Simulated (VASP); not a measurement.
Data:

```
CELL_PARAMETERS angstrom
      1.81690    -3.22513     0.00000
      1.81690     3.22513     0.00000
      0.00000     0.00000     4.97277
ATOMIC_POSITIONS crystal
  Pt 0.00000 0.00000 0.00000
  Se 0.33333 0.66667 0.25500
  Se 0.68770 0.35436 0.74500
```

Calculation: PBE GGA, VASP's PBE PAW potentials (set 64) (plane waves; VASP). Run with 400 eV cut-off, 6×6×4 Γ-centred mesh, Gaussian smearing of 0.050 eV, potentials Pt Se.

### Question
Which forces act on the atoms, in eV/Å?

### Answer

```csv
atom,Fx,Fy,Fz
Pt1,0.728,0.050,0.063
Se2,0.033,0.156,0.856
Se3,-0.761,-0.206,-0.919
```

### Question
Give the stress tensor in GPa (positive for a compressed cell).

### Answer

```
15.51   1.42   2.38
 1.42  11.82   1.72
 2.38   1.72   9.52
```
The pressure is its mean diagonal, 12.28 GPa.

The compound is PtSe2 in the 1T layered structure. The cell was not relaxed at this level, atoms are displaced from their ideal sites. The k-mesh is coarse (spacing up to 0.33 per Å, 2π included), so the numbers may not be converged in it.
